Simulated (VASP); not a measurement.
Calculation: PBEsol GGA, VASP's PBE PAW potentials (set 64) (plane waves; VASP).

VASP input:

**POSCAR**
```
Ti
1
    1.3583371043    -2.3527089947    -0.0000000000
    1.3583371043     2.3527089947    -0.0000000000
    0.0000000000    -0.0000000000     4.3379784038
Ti
2
Direct
  0.3333330000   0.6666670000   0.2500000000
  0.6666670000   0.3333330000   0.7500000000
```

**KPOINTS**
```
kpoints
0
gamma
  15 15 9
```

### INCAR
```
SYSTEM = Ti
PREC = Accurate
ENCUT = 500
EDIFF = 1E-6
NELM = 100
ALGO = Normal
LREAL = .FALSE.
LASPH = .TRUE.
ISMEAR = 1
SIGMA = 0.1
GGA = PS
LMAXMIX = 4
LWAVE = .FALSE.
LCHARG = .FALSE.
IBRION = 2
ISIF = 3
NSW = 40
EDIFFG = -0.02
PSTRESS = 450
```

POTCAR, in this order: Ti_sv (PBE.64 set). Program: vasp_std.

The resulting files:

OSZICAR:
```
...
       N       E                     dE             d eps       ncg     rms          rms(c)
DAV:   1    -0.249143747957E+02   -0.86969E+01   -0.28742E+02  5728   0.228E+02    0.331E+01
DAV:   2    -0.150220596826E+02    0.98923E+01   -0.32244E+01  5032   0.804E+01    0.103E+01
DAV:   3    -0.140292442359E+02    0.99282E+00   -0.11292E+01  6304   0.296E+01    0.493E+00
DAV:   4    -0.143134158475E+02   -0.28417E+00   -0.17505E+00  5424   0.127E+01    0.809E-01
DAV:   5    -0.144314444600E+02   -0.11803E+00   -0.22077E-01  6296   0.347E+00    0.119E+00
DAV:   6    -0.145705876639E+02   -0.13914E+00   -0.26526E-01  5184   0.380E+00    0.459E-01
DAV:   7    -0.145737495040E+02   -0.31618E-02   -0.33876E-02  5560   0.140E+00    0.430E-01
DAV:   8    -0.145857300806E+02   -0.11981E-01   -0.29855E-02  4608   0.144E+00    0.374E-01
DAV:   9    -0.145854215167E+02    0.30856E-03   -0.81358E-03  5672   0.595E-01    0.489E-02
DAV:  10    -0.145855627125E+02   -0.14120E-03   -0.64768E-04  4896   0.203E-01    0.892E-02
DAV:  11    -0.145855526762E+02    0.10036E-04   -0.16029E-04  6560   0.640E-02    0.728E-02
DAV:  12    -0.145855273343E+02    0.25342E-04   -0.29428E-05  5680   0.553E-02    0.353E-02
DAV:  13    -0.145855214095E+02    0.59249E-05   -0.11366E-05  4504   0.337E-02    0.892E-03
DAV:  14    -0.145855210790E+02    0.33054E-06   -0.10655E-06  2792   0.913E-03
   2 F= -.81684389E+01 E0= -.81678376E+01  d E =0.261607E+00
       N       E                     dE             d eps       ncg     rms          rms(c)
DAV:   1    -0.204576824283E+02   -0.58722E+01   -0.13638E+02  5592   0.185E+02    0.206E+01
DAV:   2    -0.159883040809E+02    0.44694E+01   -0.24056E+01  6560   0.610E+01    0.719E+00
DAV:   3    -0.155185865134E+02    0.46972E+00   -0.56508E+00  5552   0.189E+01    0.258E+00
DAV:   4    -0.156467749444E+02   -0.12819E+00   -0.51867E-01  5824   0.777E+00    0.110E+00
DAV:   5    -0.157902866758E+02   -0.14351E+00   -0.27894E-01  5616   0.260E+00    0.105E+00
DAV:   6    -0.158302871010E+02   -0.40000E-01   -0.53124E-02  6216   0.179E+00    0.280E-01
DAV:   7    -0.158378796838E+02   -0.75926E-02   -0.22324E-02  5600   0.961E-01    0.950E-02
DAV:   8    -0.158379909241E+02   -0.11124E-03   -0.20877E-03  6704   0.375E-01    0.174E-02
DAV:   9    -0.158379961699E+02   -0.52458E-05   -0.77706E-05  6440   0.849E-02    0.139E-02
DAV:  10    -0.158379996086E+02   -0.34387E-05   -0.16210E-05  4696   0.366E-02    0.832E-03
DAV:  11    -0.158380007177E+02   -0.11091E-05   -0.34464E-06  4472   0.168E-02    0.278E-03
DAV:  12    -0.158380007347E+02   -0.17009E-07   -0.99998E-08  2288   0.282E-03
   3 F= -.85138428E+01 E0= -.85143292E+01  d E =-.837966E-01
       N       E                     dE             d eps       ncg     rms          rms(c)
DAV:   1    -0.158205910467E+02    0.17410E-01   -0.55952E-02  5720   0.347E+00    0.433E-01
DAV:   2    -0.158186419134E+02    0.19491E-02   -0.87143E-03  6384   0.120E+00    0.134E-01
DAV:   3    -0.158184600491E+02    0.18186E-03   -0.18778E-03  6016   0.359E-01    0.512E-02
DAV:   4    -0.158185161539E+02   -0.56105E-04   -0.31967E-04  5728   0.158E-01    0.156E-02
DAV:   5    -0.158185558165E+02   -0.39663E-04   -0.70864E-05  5856   0.567E-02    0.217E-02
DAV:   6    -0.158185766314E+02   -0.20815E-04   -0.31076E-05  5832   0.416E-02    0.480E-03
DAV:   7    -0.158185780311E+02   -0.13997E-05   -0.46567E-06  4120   0.127E-02    0.457E-03
DAV:   8    -0.158185799726E+02   -0.19415E-05   -0.34452E-06  4768   0.127E-02    0.647E-04
DAV:   9    -0.158185800738E+02   -0.10119E-06   -0.32734E-07  2160   0.459E-03
   4 F= -.85140075E+01 E0= -.85144798E+01  d E =-.839613E-01
       N       E                     dE             d eps       ncg     rms          rms(c)
DAV:   1    -0.158095723395E+02    0.90076E-02   -0.13040E-02  5720   0.168E+00    0.209E-01
DAV:   2    -0.158091180490E+02    0.45429E-03   -0.20223E-03  6368   0.578E-01    0.644E-02
DAV:   3    -0.158090764582E+02    0.41591E-04   -0.43910E-04  6016   0.174E-01    0.248E-02
DAV:   4    -0.158090900270E+02   -0.13569E-04   -0.74308E-05  5736   0.763E-02    0.765E-03
DAV:   5    -0.158090996749E+02   -0.96479E-05   -0.16726E-05  5848   0.275E-02    0.106E-02
DAV:   6    -0.158091049821E+02   -0.53072E-05   -0.73844E-06  5048   0.202E-02    0.233E-03
DAV:   7    -0.158091053459E+02   -0.36381E-06   -0.98280E-07  2704   0.637E-03
   5 F= -.85139809E+01 E0= -.85144457E+01  d E =-.839347E-01
       N       E                     dE             d eps       ncg     rms          rms(c)
DAV:   1    -0.158092038858E+02   -0.98904E-04   -0.11383E-01  4528   0.491E+00    0.313E-01
DAV:   2    -0.158079851057E+02    0.12188E-02   -0.59968E-03  4384   0.101E+00    0.163E-01
DAV:   3    -0.158074442862E+02    0.54082E-03   -0.17961E-03  6296   0.489E-01    0.210E-02
DAV:   4    -0.158074457655E+02   -0.14793E-05   -0.14081E-04  4912   0.181E-01    0.116E-02
DAV:   5    -0.158074456370E+02    0.12844E-06   -0.69185E-06  5536   0.297E-02
   6 F= -.85143674E+01 E0= -.85148384E+01  d E =-.386513E-03
       N       E                     dE             d eps       ncg     rms          rms(c)
DAV:   1    -0.158068914067E+02    0.55436E-03   -0.37106E-02  4512   0.281E+00    0.178E-01
DAV:   2    -0.158064987178E+02    0.39269E-03   -0.19576E-03  4360   0.578E-01    0.928E-02
DAV:   3    -0.158063227038E+02    0.17601E-03   -0.58662E-04  6304   0.279E-01    0.121E-02
DAV:   4    -0.158063230345E+02   -0.33067E-06   -0.45944E-05  4904   0.103E-01    0.665E-03
DAV:   5    -0.158063230960E+02   -0.61521E-07   -0.20178E-06  4232   0.171E-02
   7 F= -.85144504E+01 E0= -.85149156E+01  d E =-.469487E-03
       N       E                     dE             d eps       ncg     rms          rms(c)
DAV:   1    -0.158059580596E+02    0.36497E-03   -0.48925E-03  4520   0.102E+00    0.645E-02
DAV:   2    -0.158059068180E+02    0.51242E-04   -0.25875E-04  4384   0.210E-01    0.336E-02
DAV:   3    -0.158058835148E+02    0.23303E-04   -0.77269E-05  6272   0.101E-01    0.441E-03
DAV:   4    -0.158058834933E+02    0.21460E-07   -0.60946E-06  4552   0.376E-02
   8 F= -.85144559E+01 E0= -.85149170E+01  d E =-.475049E-03
       N       E                     dE             d eps       ncg     rms          rms(c)
DAV:   1    -0.158310617659E+02   -0.25178E-01   -0.75142E-02  5856   0.402E+00    0.509E-01
DAV:   2    -0.158283622341E+02    0.26995E-02   -0.11116E-02  6328   0.137E+00    0.151E-01
DAV:   3    -0.158281496567E+02    0.21258E-03   -0.25796E-03  6224   0.416E-01    0.586E-02
DAV:   4    -0.158282278410E+02   -0.78184E-04   -0.39516E-04  5600   0.177E-01    0.200E-02
DAV:   5    -0.158282848014E+02   -0.56960E-04   -0.10771E-04  5856   0.685E-02    0.261E-02
DAV:   6    -0.158283073323E+02   -0.22531E-04   -0.38729E-05  5936   0.491E-02    0.580E-03
DAV:   7    -0.158283097778E+02   -0.24454E-05   -0.82647E-06  5288   0.157E-02    0.474E-03
DAV:   8    -0.158283104340E+02   -0.65629E-06   -0.20743E-06  3416   0.112E-02
   9 F= -.85144008E+01 E0= -.85148824E+01  d E =0.551011E-04
       N       E                     dE             d eps       ncg     rms          rms(c)
DAV:   1    -0.158149624941E+02    0.13347E-01   -0.31770E-02  5856   0.260E+00    0.332E-01
DAV:   2    -0.158138121220E+02    0.11504E-02   -0.46720E-03  6312   0.891E-01    0.989E-02
DAV:   3    -0.158137205046E+02    0.91617E-04   -0.10918E-03  6256   0.271E-01    0.383E-02
DAV:   4    -0.158137546940E+02   -0.34189E-04   -0.16743E-04  5608   0.115E-01    0.128E-02
DAV:   5    -0.158137789390E+02   -0.24245E-04   -0.43380E-05  5864   0.435E-02    0.167E-02
DAV:   6    -0.158137905268E+02   -0.11588E-04   -0.16814E-05  5856   0.317E-02    0.357E-03
DAV:   7    -0.158137917174E+02   -0.11906E-05   -0.31856E-06  3968   0.994E-03    0.299E-03
DAV:   8    -0.158137924912E+02   -0.77383E-06   -0.11308E-06  2808   0.894E-03
  10 F= -.85144812E+01 E0= -.85149498E+01  d E =-.252688E-04
```

File OUTCAR:
```
------------------------ aborting loop because EDIFF is reached ----------------------------------------
  FORCE on cell =-STRESS in cart. coord.  units (eV):
  Direction    XX          YY          ZZ          XY          YZ          ZX
  --------------------------------------------------------------------------------------
  Total        7.2982117      7.2982130      7.2940459     -0.0000000      0.0000000     -0.0000000
  in kB      449.9322070    449.9322913    449.6753905     -0.0000000      0.0000000     -0.0000000
  external PRESSURE =      -0.1533704 kB  Pullay stress =     450.0000000 kB
  volume of cell :       25.99
      direct lattice vectors                 reciprocal lattice vectors
     1.326153843 -2.296966050 -0.000000000     0.377030163 -0.217678446  0.000000000
     1.326153843  2.296966050  0.000000000     0.377030163  0.217678446 -0.000000000
     0.000000000  0.000000000  4.265809676    -0.000000000 -0.000000000  0.234422085
 POSITION                                       TOTAL-FORCE (eV/Angst)
 -----------------------------------------------------------------------------------
      1.32615      0.76566      1.06645        -0.000000     -0.000000      0.000000
      1.32615     -0.76566      3.19936         0.000000      0.000000     -0.000000
 -----------------------------------------------------------------------------------
    total drift:                                0.000121      0.001009     -0.000017
  FREE ENERGIE OF THE ION-ELECTRON SYSTEM (eV)
  ---------------------------------------------------
  free  energy   TOTEN  =       -15.8137924912 eV

  energy  without entropy=      -15.8151984004  energy(sigma->0) =      -15.81426113
  enthalpy is  TOTEN    =        -8.5144811806 eV   P V=        7.2993113106

 reached required accuracy - stopping structural energy minimisation
```
(Selected blocks of OUTCAR.)

CONTCAR:
```
Ti
   1.00000000000000
     1.3261538430623394   -2.2969660499441131   -0.0000000000000000
     1.3261538430623394    2.2969660499441131    0.0000000000000000
     0.0000000000000000    0.0000000000000000    4.2658096759610578
  Ti
     2
Direct
     0.3333330000000032    0.6666669999999968    0.2500000000000000
     0.6666669999999968    0.3333330000000032    0.7500000000000000
```

Energy and stress use the plane-wave basis of the starting cell.

The compound is Ti in the hcp structure. This run relaxes it under an external pressure of 45 GPa. Symmetry was kept, so distortions that lower it aren't found.
